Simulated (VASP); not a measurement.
Method: modified Becke-Johnson potential (mBJ) with spin-orbit coupling, VASP's PBE PAW potentials (set 64) (plane waves; VASP).

A VASP calculation is set up with these files.

**KPOINTS**
```
Automatic mesh
0
Gamma
4 4 4
0 0 0
```

### KPOINTS_OPT
```
k-points along high-symmetry lines
11
Line-mode
Reciprocal
  0.000000   0.000000   0.000000 ! GAMMA
  0.500000   0.000000   0.500000 ! X

  0.500000   0.000000   0.500000 ! X
  0.625000   0.250000   0.625000 ! U

  0.375000   0.375000   0.750000 ! K
  0.000000   0.000000   0.000000 ! GAMMA

  0.000000   0.000000   0.000000 ! GAMMA
  0.500000   0.500000   0.500000 ! L

  0.500000   0.500000   0.500000 ! L
  0.500000   0.250000   0.750000 ! W

  0.500000   0.250000   0.750000 ! W
  0.500000   0.000000   0.500000 ! X
```

### POSCAR
```
Mg2Ge
1
    0.0000000000     3.2058799412     3.2058799412
    3.2058799412     0.0000000000     3.2058799412
    3.2058799412     3.2058799412     0.0000000000
Mg Ge
2 1
Direct
  0.2500000000   0.2500000000   0.2500000000
  0.7500000000   0.7500000000   0.7500000000
  0.0000000000   0.0000000000   0.0000000000
```

**INCAR**
```
! general
SYSTEM    =Mg2Ge
PREC      =Accurate
ENCUT     =350   ! plane-wave cut-off (eV)
LREAL     =.False.   ! projection in real space or not
LASPH     =.True.   ! aspherical one-centre terms

! electronic loop
EDIFF     =1E-6
NELM      =200   ! most electronic steps
ALGO      =Normal   ! blocked Davidson
LMAXMIX   =4   ! l cut-off of mixed one-centre charges
LMIXTAU   =.True.

! smearing
ISMEAR    =0   ! Gaussian
SIGMA     =0.05

! functional
METAGGA   =MBJ
GGA_COMPAT=.False.

! spin
MAGMOM    =9*0
LSORBIT   =.True.

! ions
ISIF      =0

! output
LWAVE     =.False.
LCHARG    =.False.
```

POTCAR, in this order: Mg Ge_d (PBE.64 set). Program: vasp_ncl. Read from the step before: WAVECAR.

The resulting files:

OUTCAR:
```
 ion  position               nearest neighbor table
   1  0.250  0.250  0.250-   3 2.78   3 2.78   3 2.78   3 2.78   2 3.21   2 3.21   2 3.21   2 3.21
                             2 3.21   2 3.21
   2  0.750  0.750  0.750-   3 2.78   3 2.78   3 2.78   3 2.78   1 3.21   1 3.21   1 3.21   1 3.21
                             1 3.21   1 3.21
   3  0.000  0.000  0.000-   1 2.78   2 2.78   2 2.78   2 2.78   2 2.78   1 2.78   1 2.78   1 2.78
  LATTYP: Found a face centered cubic cell.
 ALAT       =     6.4117598824
 Subroutine PRICEL returns:
 Original cell was already a primitive cell.
 Subroutine GETGRP returns: Found 48 space group operations
The static configuration has the point symmetry O_h .
The dynamic configuration has the point symmetry O_h .
The overall configuration has the point symmetry O_h .
 Subroutine INISYM returns: Found 48 space group operations
 Subroutine IBZKPT returns following result:
 Found      8 irreducible k-points:

 Following reciprocal coordinates:
            Coordinates               Weight
  0.000000  0.000000  0.000000      1.000000
  0.250000  0.000000  0.000000      8.000000
  0.500000  0.000000  0.000000      4.000000
  0.250000  0.250000  0.000000      6.000000
  0.500000  0.250000  0.000000     24.000000
...
```

OSZICAR:
```
       N       E                     dE             d eps       ncg     rms          rms(c)
DAV:   1     0.152568891019E+03    0.15257E+03   -0.19106E+00   484   0.182E+01    0.128E+00
DAV:   2     0.152649378723E+03    0.80488E-01   -0.22186E-01   478   0.505E+00    0.785E-01
DAV:   3     0.152867022723E+03    0.21764E+00   -0.83361E-02   484   0.251E+00    0.303E-01
DAV:   4     0.153028522721E+03    0.16150E+00   -0.48886E-02   424   0.160E+00    0.127E-01
DAV:   5     0.153077318249E+03    0.48796E-01   -0.51633E-02   432   0.158E+00    0.848E-02
DAV:   6     0.153100879622E+03    0.23561E-01   -0.28934E-03   424   0.438E-01    0.755E-02
DAV:   7     0.153125956627E+03    0.25077E-01   -0.21859E-03   452   0.287E-01    0.256E-02
DAV:   8     0.153130639636E+03    0.46830E-02   -0.39810E-04   438   0.189E-01    0.122E-02
DAV:   9     0.153124838972E+03   -0.58007E-02   -0.12231E-04   456   0.917E-02    0.526E-03
DAV:  10     0.153121807487E+03   -0.30315E-02   -0.37756E-05   450   0.591E-02    0.413E-03
DAV:  11     0.153123028669E+03    0.12212E-02   -0.19831E-05   388   0.294E-02    0.109E-03
DAV:  12     0.153122940659E+03   -0.88010E-04   -0.23466E-06   384   0.114E-02    0.404E-04
DAV:  13     0.153122836517E+03   -0.10414E-03   -0.82479E-08   300   0.205E-03    0.323E-04
DAV:  14     0.153122863283E+03    0.26766E-04   -0.31575E-08   252   0.137E-03    0.157E-04
DAV:  15     0.153122901505E+03    0.38222E-04   -0.19658E-08   228   0.137E-03    0.498E-05
DAV:  16     0.153122912198E+03    0.10692E-04   -0.25601E-09   242   0.535E-04    0.426E-05
DAV:  17     0.153122895578E+03   -0.16620E-04   -0.70745E-10   236   0.253E-04    0.277E-05
DAV:  18     0.153122915994E+03    0.20416E-04   -0.17770E-09   216   0.286E-04    0.262E-05
DAV:  19     0.153122908068E+03   -0.79253E-05   -0.39130E-10   220   0.153E-04    0.832E-06
DAV:  20     0.153122907512E+03   -0.55638E-06   -0.24417E-11   218   0.604E-05
   1 F= 0.15312291E+03 E0= 0.15312291E+03  d E =-.108709E-13  mag=     0.0000    -0.0000     0.0000
       N       E                     dE             ncg
       N       E                     dE             ncg
       N       E                     dE             ncg
       N       E                     dE             ncg
       N       E                     dE             ncg
       N       E                     dE             ncg
       N       E                     dE             ncg
       N       E                     dE             ncg
       N       E                     dE             ncg
```

OUTCAR:
```
------------------------ aborting loop because EDIFF is reached ----------------------------------------
  volume of cell :       65.90
      direct lattice vectors                 reciprocal lattice vectors
     0.000000000  3.205879941  3.205879941    -0.155963420  0.155963420  0.155963420
     3.205879941  0.000000000  3.205879941     0.155963420 -0.155963420  0.155963420
     3.205879941  3.205879941  0.000000000     0.155963420  0.155963420 -0.155963420
  FREE ENERGIE OF THE ION-ELECTRON SYSTEM (eV)
  ---------------------------------------------------
  free  energy   TOTEN  =       153.1229075121 eV

  energy  without entropy=      153.1229075121  energy(sigma->0) =      153.12290751

     CMBJ =    1.0000

     CMBJA=   -0.0120

     CMBJB=    1.0230

     CMBJE=    0.5000

    CMBJ =    1.1099

 Ion:    1  E_soc:     -0.0000550

 Ion:    2  E_soc:     -0.0000550

 Ion:    3  E_soc:     -0.0177121
```
(Selected blocks of OUTCAR.)

### OUTCAR
```
 val. band max:        3.2784038243   @ k =   0.0000   0.0000   0.0000

 cond. band min:       3.7944519336   @ k =   0.5000   0.5000   0.0000


 Fermi energy:         3.5414455259

 k-point     1 :       0.0000    0.0000    0.0000
  band No.  band energies     occupation
      1     -21.1010      1.00000
      2     -21.1010      1.00000
      3     -21.1010      1.00000
      4     -21.1010      1.00000
      5     -20.5249      1.00000
      6     -20.5249      1.00000
      7     -20.5105      1.00000
      8     -20.5105      1.00000
      9     -20.5105      1.00000
     10     -20.5105      1.00000
     11      -6.3238      1.00000
     12      -6.3238      1.00000
     13       3.0953      1.00000
     14       3.0953      1.00000
     15       3.2784      1.00000
     16       3.2784      1.00000
     17       3.2784      1.00000
     18       3.2784      1.00000
     19       4.7736      0.00000
     20       4.7736      0.00000
     21       6.3105      0.00000
     22       6.3105      0.00000
     23       6.3237      0.00000
     24       6.3237      0.00000
     25       6.3237      0.00000
     26       6.3237      0.00000

 k-point     2 :       0.2500    0.0000    0.0000
  band No.  band energies     occupation
      1     -21.1009      1.00000
      2     -21.1009      1.00000
      3     -21.1006      1.00000
      4     -21.1006      1.00000
      5     -20.5245      1.00000
      6     -20.5245      1.00000
      7     -20.5106      1.00000
      8     -20.5106      1.00000
      9     -20.5101      1.00000
     10     -20.5101      1.00000
     11      -5.8487      1.00000
     12      -5.8487      1.00000
     13       0.4183      1.00000
     14       0.4183      1.00000
     15       2.7529      1.00000
     16       2.7529      1.00000
     17       2.8623      1.00000
     18       2.8623      1.00000
     19       5.0149      0.00000
     20       5.0149      0.00000
     21       6.7330      0.00000
     22       6.7330      0.00000
...
```

mBJ is a potential without an energy functional, so only the levels count.

The compound is Mg2Ge in the antifluorite structure. It was relaxed first. The k-mesh is coarse (spacing up to 0.42 per Å, 2π included), so the numbers may not be converged in it. The cell's shape comes from a PBE relaxation.
